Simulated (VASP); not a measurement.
Write the native input for VASP 6.6.1 that does the following.

```
Task                   : relaxation of cell and atoms
Functional             : PBEsol
Potentials or basis    : VASP PAW PBE potentials, release 64 (Ti_sv, Ge_d)
Cutoff                 : 600 eV
k mesh                 : 10 × 10 × 10
Occupations            : gaussian, width 0.01 eV
Spin                   : no spin polarisation
Dipole correction      : no
Further INCAR settings : ALGO = Normal; EDIFF = 1e-07; IBRION = 2; EDIFFG = -0.005; NSW = 100; ISIF = 3
```

The structure of TiGe lies in POSCAR:

```
TiGe
1.0
    0.0000000000      2.8808131461      2.8808131461
    2.8808131461      0.0000000000      2.8808131461
    2.8808131461      2.8808131461      0.0000000000
Ti Ge
1 1
Direct
    0.0000000000      0.0000000000      0.0000000000
    0.2500000000      0.2500000000      0.2500000000
```

The cell comes from a database or a generator and needn't be the stable form of this composition.

The input as run:

INCAR

```
  PREC = Accurate
  ENCUT = 600
  EDIFF = 1E-7
  ISMEAR = 0
  SIGMA = 0.01
  LREAL = F
  LASPH = T
  NELM = 100
  ALGO = Normal
  ISIF = 3
  LWAVE = F
  LCHARG = F
  GGA = PS
  IBRION = 2
  NSW = 100
  EDIFFG = -0.005
```

KPOINTS

```
Automatic mesh
0
Gamma
  10 10 10
```

Potentials or basis: VASP PAW PBE potentials, release 64 (Ti_sv, Ge_d).

Command:

```sh
$ cat potpaw_PBE.64/Ti_sv/POTCAR potpaw_PBE.64/Ge_d/POTCAR > POTCAR
$ mpirun -np 1 vasp_std > vasp.out
```

It gave:

* Pressure after relaxing: 0.0 GPa
* Band gap on the k mesh: 0.15 eV, direct

Caveat: the relaxation stopped at its first step, so nothing moved; the PAW data sets were made with another functional, which shifts forces and pressure a little.

Wall time 47 s on 1 thread of Intel(R) Xeon(R) Platinum 8488C (Sapphire Rapids), on a shared host, peak memory 0.22 GiB.
